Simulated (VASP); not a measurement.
All values below come from PBE GGA, VASP's PBE PAW potentials (set 64) (plane waves; VASP 6.6.1).

VASP input:

### INCAR
```
SYSTEM  =  Sr
PREC  =  Accurate; ENCUT  =  500; LREAL  =  .FALSE.
LASPH  =  .TRUE.
EDIFF  =  1E-6; NELM  =  100; ALGO  =  Normal
LMAXMIX  =  4
ISMEAR  =  1; SIGMA  =  0.1
GGA  =  PE
IBRION  =  2; NSW  =  40; ISIF  =  3
EDIFFG  =  -0.02; PSTRESS  =  200
LWAVE  =  .FALSE.; LCHARG  =  .FALSE.
```

### POSCAR
```
Sr
1
   -0.0000000000     2.4273384905     2.4273384905
    2.4273384905    -0.0000000000     2.4273384905
    2.4273384905     2.4273384905    -0.0000000000
Sr
1
Direct
  1.0000000000   1.0000000000   0.0000000000
```

KPOINTS:
```
Automatic
0
G
 13 13 13
0 0 0
```

POTCAR, in this order: Sr_sv (PBE.64 set). Program: vasp_std.

Output of the run:

**OSZICAR**
```
       N       E                     dE             d eps       ncg     rms          rms(c)
DAV:   1     0.333573809339E+02    0.33357E+02   -0.53971E+03  1512   0.102E+03
DAV:   2     0.305590058810E+00   -0.33052E+02   -0.32577E+02  1872   0.172E+02
DAV:   3    -0.569983022436E+00   -0.87557E+00   -0.86365E+00  1988   0.233E+01
DAV:   4    -0.592930470989E+00   -0.22947E-01   -0.22937E-01  2011   0.293E+00
DAV:   5    -0.593232156470E+00   -0.30169E-03   -0.30156E-03  2088   0.259E-01    0.163E+01
DAV:   6    -0.565163833988E+00    0.28068E-01   -0.22937E-02  2270   0.104E+00    0.967E+00
DAV:   7    -0.554338761424E+00    0.10825E-01   -0.38767E-02  2264   0.124E+00    0.429E-01
DAV:   8    -0.554441080871E+00   -0.10232E-03   -0.16623E-03  1667   0.398E-01    0.118E-01
DAV:   9    -0.554434373587E+00    0.67073E-05   -0.40801E-05  2183   0.592E-02    0.356E-02
DAV:  10    -0.554433088206E+00    0.12854E-05   -0.50641E-06  1854   0.242E-02    0.871E-03
DAV:  11    -0.554433392123E+00   -0.30392E-06   -0.40482E-07   904   0.604E-03
   1 F= 0.30161603E+01 E0= 0.30160326E+01  d E =0.301616E+01
```

File OUTCAR:
```
------------------------ aborting loop because EDIFF is reached ----------------------------------------
  FORCE on cell =-STRESS in cart. coord.  units (eV):
  Direction    XX          YY          ZZ          XY          YZ          ZX
  --------------------------------------------------------------------------------------
  Total        3.5845715      3.5845715      3.5845715     -0.0000000     -0.0000000      0.0000000
  in kB      200.7829411    200.7829411    200.7829411     -0.0000000     -0.0000000      0.0000000
  external PRESSURE =       0.7829411 kB  Pullay stress =     200.0000000 kB
  volume of cell :       28.60
      direct lattice vectors                 reciprocal lattice vectors
     0.000000000  2.427338490  2.427338490    -0.205986928  0.205986928  0.205986928
     2.427338490  0.000000000  2.427338490     0.205986928 -0.205986928  0.205986928
     2.427338490  2.427338490  0.000000000     0.205986928  0.205986928 -0.205986928
 POSITION                                       TOTAL-FORCE (eV/Angst)
 -----------------------------------------------------------------------------------
      0.00000      0.00000      0.00000        -0.000000     -0.000000     -0.000000
 -----------------------------------------------------------------------------------
    total drift:                               -0.000000     -0.000000     -0.000000
  FREE ENERGIE OF THE ION-ELECTRON SYSTEM (eV)
  ---------------------------------------------------
  free  energy   TOTEN  =        -0.5544333921 eV

  energy  without entropy=       -0.5548166910  energy(sigma->0) =       -0.55456116
  enthalpy is  TOTEN    =         3.0161603270 eV   P V=        3.5705937191

 reached required accuracy - stopping structural energy minimisation
```
(Selected blocks of OUTCAR.)

The crystal is Sr held in the fcc structure, its phase at ambient pressure; real strontium turns bcc well below the pressure used here, so this compressed fcc cell is hypothetical. It was relaxed first under an external pressure of 20 GPa.
